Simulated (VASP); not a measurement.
# Ti3Pd (Pm-3m) in VASP: a series of runs, part 2 of 2

VASP 6.6.1. The steps go on from the part before.

## 4. Single point, PBE

This run uses another cell than the first one, of 16.41 Å³/atom, 0.998 times its volume.

File INCAR:

```
SYSTEM = Ti3Pd
  PREC = Accurate
  ENCUT = 520
  EDIFF = 1E-6
  ISMEAR = 0
  SIGMA = 0.1
  LREAL = .FALSE.
  LASPH = .TRUE.
  NELM = 60
  ALGO = Normal
  ISIF = 2
  LWAVE = .FALSE.
  LCHARG = .TRUE.
  GGA = PE
  LELF = .TRUE.
  LVHAR = .TRUE.
  NBANDS = 31
```

File KPOINTS:

```
Automatic mesh
0
G
  4 4 4
  0 0 0
```

File POSCAR:

```
Ti3Pd
1.0
    4.0336144800      0.0000000000      0.0000000000
    0.0000000000      4.0336144800      0.0000000000
    0.0000000000      0.0000000000      4.0336144800
Ti Pd
3 1
Direct
    0.5000000000      0.0000000000      0.0000000000
    0.0000000000      0.5000000000      0.0000000000
    0.0000000000      0.0000000000      0.5000000000
    0.5000000000      0.5000000000      0.5000000000
```

Potentials or basis: VASP PAW PBE potentials, release 64 (Ti_sv, Pd).

On the command line:

```sh
cat potpaw_PBE.64/Ti_sv/POTCAR potpaw_PBE.64/Pd/POTCAR > POTCAR
mpirun -np 1 vasp_std > vasp.out
```

OUTCAR:

```text
SYSTEM = Ti3Pd
   PREC = Accurate
   ENCUT = 520
   EDIFF = 1E-6
   ISMEAR = 0
   LREAL = .FALSE.
   LASPH = .TRUE.
   NELM = 60
   ISIF = 2
   GGA = PE

 ion  position               nearest neighbor table
   1  0.500  0.000  0.000-   2 2.85   3 2.85   4 2.85   3 2.85   4 2.85   2 2.85   4 2.85   4 2.85
                             2 2.85   3 2.85   3 2.85   2 2.85
   2  0.000  0.500  0.000-   1 2.85   3 2.85   4 2.85   3 2.85   4 2.85   1 2.85   3 2.85   3 2.85
                             1 2.85   4 2.85   4 2.85   1 2.85
   3  0.000  0.000  0.500-   1 2.85   2 2.85   4 2.85   1 2.85   2 2.85   2 2.85   4 2.85   2 2.85
                             1 2.85   4 2.85   1 2.85   4 2.85
   4  0.500  0.500  0.500-   1 2.85   2 2.85   3 2.85   1 2.85   2 2.85   1 2.85   3 2.85   1 2.85
                             2 2.85   3 2.85   2 2.85   3 2.85

  LATTYP: Found a simple cubic cell.
 ALAT       =     4.0336144800

  Lattice vectors:

 A1 = (   4.0336144800,   0.0000000000,   0.0000000000)
 A2 = (   0.0000000000,   4.0336144800,   0.0000000000)
 A3 = (   0.0000000000,   0.0000000000,   4.0336144800)

Analysis of symmetry for initial positions (statically):
=====================================================================
 Subroutine PRICEL returns:
 Original cell was already a primitive cell.

 Routine SETGRP: Setting up the symmetry group for a
 simple cubic supercell.

 Subroutine GETGRP returns: Found 48 space group operations
 (whereof 48 operations were pure point group operations)
 out of a pool of 48 trial point group operations.

The static configuration has the point symmetry O_h .

Analysis of symmetry for dynamics (positions and initial velocities):
=====================================================================
 Subroutine PRICEL returns:
 Original cell was already a primitive cell.

 Routine SETGRP: Setting up the symmetry group for a
 simple cubic supercell.

 Subroutine GETGRP returns: Found 48 space group operations
 (whereof 48 operations were pure point group operations)
 out of a pool of 48 trial point group operations.

The dynamic configuration has the point symmetry O_h .

 Subroutine INISYM returns: Found 48 space group operations
 (whereof 48 operations are pure point group operations),
 and found     1 'primitive' translations

----------------------------------------------------------------------------------------

                                     Primitive cell

  volume of cell :      65.6271

  direct lattice vectors                    reciprocal lattice vectors
     4.033614480  0.000000000  0.000000000     0.247916603  0.000000000  0.000000000
     0.000000000  4.033614480  0.000000000     0.000000000  0.247916603  0.000000000
     0.000000000  0.000000000  4.033614480     0.000000000  0.000000000  0.247916603

  length of vectors
     4.033614480  4.033614480  4.033614480     0.247916603  0.247916603  0.247916603

  position of ions in fractional coordinates (direct lattice)
     0.500000000  0.000000000  0.000000000
     0.000000000  0.500000000  0.000000000
     0.000000000  0.000000000  0.500000000
     0.500000000  0.500000000  0.500000000

  ion indices of the primitive-cell ions
   primitive index   ion index
                 1           1
                 2           2
                 3           3
                 4           4

----------------------------------------------------------------------------------------

[... 31 lines left out ...]
  0.500000  0.500000  0.000000      3.000000
  0.250000  0.250000  0.250000      8.000000
  0.500000  0.250000  0.250000     12.000000
  0.500000  0.500000  0.250000      6.000000
  0.500000  0.500000  0.500000      1.000000
   k-points           NKPTS =     10   k-points in BZ     NKDIM =     10   number of bands    NBANDS=     31
   number of dos      NEDOS =    301   number of ions     NIONS =      4
   total plane-waves  NPLWV =  27000
   dimension x,y,z NGX =    30 NGY =   30 NGZ =   30
   dimension x,y,z NGXF=    60 NGYF=   60 NGZF=   60
   ions per type =               3   1
   NGX,Y,Z   is equivalent  to a cutoff of  12.36, 12.36, 12.36 a.u.
   NGXF,Y,Z  is equivalent  to a cutoff of  24.73, 24.73, 24.73 a.u.
 SYSTEM =  Ti3Pd
   PREC   = accura    normal or accurate (medium, high low for compatibility)
   ISTART =      0    job   : 0-new  1-cont  2-samecut
   ICHARG =      2    charge: 1-file 2-atom 10-const
   ISPIN  =      1    spin polarized calculation?
   LNONCOLLINEAR =      F non collinear calculations
   LSORBIT =      F    spin-orbit coupling
   LASPH  =      T    aspherical Exc in radial PAW
   ENCUT  =  520.0 eV  38.22 Ry    6.18 a.u.   7.50  7.50  7.50*2*pi/ulx,y,z
   NELM   =     60;   NELMIN=  2; NELMDL= -5     # of ELM steps
   EDIFF  = 0.1E-05   stopping-criterion for ELM
   LREAL  =      F    real-space projection
   EDIFFG = 0.1E-04   stopping-criterion for IOM
   NSW    =      0    number of steps for IOM
   IBRION =     -1    ionic relax: 0-MD 1-quasi-New 2-CG
   NFREE  =      0    steps in history (QN), initial steepest desc. (CG)
   ISIF   =      2    stress and relaxation
   ISYM   =      2    0-nonsym 1-usesym 2-fastsym
   POTIM  = 0.5000    time-step for ionic-motion
   TEBEG  =    0.0;   TEEND  =   0.0 temperature during run
   PSTRESS=    0.0 pullay stress
   NELECT =      46.0000    total number of electrons
   NUPDOWN=      -1.0000    fix difference up-down
   EMIN   =  10.00;   EMAX   =-10.00  energy-range for DOS
   EFERMI =   0.00;   METHOD = LEGACY
   ISMEAR =     0;   SIGMA  =   0.10  broadening in eV -4-tet -1-fermi 0-gaus
   EFERMI_NEDOS =   21; number of points for ismear=-14 and -15
   IALGO  =     38    algorithm
   IMIX   =      4    mixing-type and parameters
     AMIX     =   0.40;   BMIX     =  1.00
     AMIX_MAG =   1.60;   BMIX_MAG =  1.00
  volume/ion in A,a.u.               =      16.41       110.72
  Fermi-wavevector in a.u.,A,eV,Ry     =   1.454230  2.748096 28.773389  2.114784
  Thomas-Fermi vector in A             =   2.571405
   LORBIT       =      0    0 simple, 1 ext, 2 COOP (PROOUT), +10 PAW based schemes
   GGA     = PE    functional components
   LHFCALC =     F    Hartree Fock is set to
   AEXX    =    0.0000 exact exchange contribution
   IVDW    =     0    specifies the selected vdW correction
   LEPSILON=     F    determine dielectric tensor
   LRPA    =     F    only Hartree local field effects (RPA)
 non-spin polarized calculation
 Gauss-broadening in eV      SIGMA  =   0.10
  energy-cutoff  :      520.00
  volume of cell :       65.63
 maximum number of plane-waves:      1791
 NGX is ok and might be reduce to    30
   NGX = 15   NGY = 15   NGZ = 15

 number of electron      45.9999986 magnetization

 Free energy of the ion-electron system (eV)
  ---------------------------------------------------
  ext. energy  EPLUGINS =         0.00000000
  ---------------------------------------------------
  free energy    TOTEN  =       -29.58117229 eV

  energy without entropy =      -29.52992041  energy(sigma->0) =      -29.55554635

 E-fermi :   8.9704     XC(G=0): -11.9750

 val. band max:        8.9482344355   @ k =   0.5000   0.5000   0.2500
 cond. band min:       8.9704298625   @ k =   0.2500   0.2500   0.2500
 fundamental gap:      0.0221954270
 Fermi energy:         8.9704194895

 k-point     1 :       0.0000    0.0000    0.0000
  band No.  band energies     occupation
      1     -47.8990      2.00000
      2     -47.7487      2.00000
      3     -47.7487      2.00000
      4     -24.3263      2.00000
      5     -24.3263      2.00000
      6     -24.3263      2.00000
[... 329 lines left out ...]
     30      11.4312      0.00000
     31      11.4315      0.00000

------------------------ aborting loop because EDIFF is reached ----------------------------------------

  FORCE on cell =-STRESS in cart. coord.  units (eV):
  Direction    XX          YY          ZZ          XY          YZ          ZX
  --------------------------------------------------------------------------------------
  -------------------------------------------------------------------------------------
  Total        0.2769387      0.2769387      0.2769387      0.0000000      0.0000000      0.0000000
  in kB        6.7610028      6.7610028      6.7610028      0.0000000      0.0000000      0.0000000
  external PRESSURE =       6.7610028 kB  Pullay stress =       0.0000000 kB

 VOLUME and BASIS-vectors are now :
 -----------------------------------------------------------------------------
  energy-cutoff  :      520.00
  volume of cell :       65.63
      direct lattice vectors                 reciprocal lattice vectors
     4.033614480  0.000000000  0.000000000     0.247916603  0.000000000  0.000000000
     0.000000000  4.033614480  0.000000000     0.000000000  0.247916603  0.000000000
     0.000000000  0.000000000  4.033614480     0.000000000  0.000000000  0.247916603

 POSITION                                       TOTAL-FORCE (eV/Angst)
 -----------------------------------------------------------------------------------
      2.01681      0.00000      0.00000         0.000000      0.000000      0.000000
      0.00000      2.01681      0.00000         0.000000      0.000000      0.000000
      0.00000      0.00000      2.01681         0.000000      0.000000      0.000000
      2.01681      2.01681      2.01681         0.000000      0.000000      0.000000
 -----------------------------------------------------------------------------------
    total drift:                                0.000000     -0.000000      0.000000

  FREE ENERGIE OF THE ION-ELECTRON SYSTEM (eV)
  ---------------------------------------------------
  free  energy   TOTEN  =       -29.5811722917 eV

  energy  without entropy=      -29.5299204077  energy(sigma->0) =      -29.55554635
```

Run time: 12 s. Hardware: 1 thread of Intel Xeon 6975P-C (Granite Rapids), shared host; peak memory 0.16 GiB.

What came out:

| Item | Value |
| --- | --- |
| Free energy | -29.5812 eV |
| Pressure | 0.7 GPa |
| Band gap on the k mesh | none (metal or under the smearing width) |

Caveat: the k mesh is coarse (spacing up to 0.39 Å⁻¹), so the values aren't converged.

## 5. Summary

| task | cell | k mesh | cutoff (eV) | mesh quality | gap on the mesh (eV) | pressure (GPa) |
| --- | --- | --- | --- | --- | --- | --- |
| single point | Pm-3m, 16.45 Å³/atom | 12 × 12 × 12 | 520 | not flagged | none | -0.2 |
| relaxation of cell and atoms | relaxed | 12 × 12 × 12 | 600 | not flagged | none | 0.1 |
| single point | Pm-3m, 16.41 Å³/atom | 4 × 4 × 4 | 520 | coarse | none | 0.7 |

Alike in all rows: level PBE; potentials or basis VASP PAW PBE potentials, release 64 (Ti_sv, Pd); no spin polarisation; smearing gaussian 0.1 eV.

Caveats: some runs use coarse meshes; the relaxation stopped at its first step, so nothing moved (some runs).

Absolute energies hang on the potentials; compare differences alone.
